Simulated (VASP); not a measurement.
Data:

```
KNbO3
1.0
    3.96936     0.00000     0.00000
    0.00000     2.85580     2.86891
    0.00000    -2.85580     2.86891
K Nb O
1 1 3
Direct
  0.50000   0.51228   0.51228
  0.00000   0.99781   0.99781
  0.00000   0.53545   0.02867
  0.00000   0.02867   0.53545
  0.50000   0.03379   0.03379
```

All values below come from r2SCAN meta-GGA, VASP's PBE PAW potentials (set 64) (plane waves; VASP). Settings: 520 eV cut-off, 6×6×6 Γ-centred mesh, tetrahedra with Blöchl corrections, potentials K_sv Nb_sv O.

The cores are frozen, which limits the accuracy of field gradients.

Give the principal components of the electric field gradient (V/Å²) and the asymmetry η at each nucleus.

```
atom    Vxx    Vyy    Vzz     η
----  -----  -----  -----  ----
K1     -0.2   -0.1    0.4     -
Nb2    29.3    4.2  -33.5  0.75
O3     -8.1   -5.9   14.0  0.15
O4     -8.1   -5.9   14.0  0.15
O5    -12.4  -11.9   24.3  0.02
```

The structure comes from a computed database's KNbO3 entry (Amm2); how it stands against other phases isn't given here. It was relaxed first.
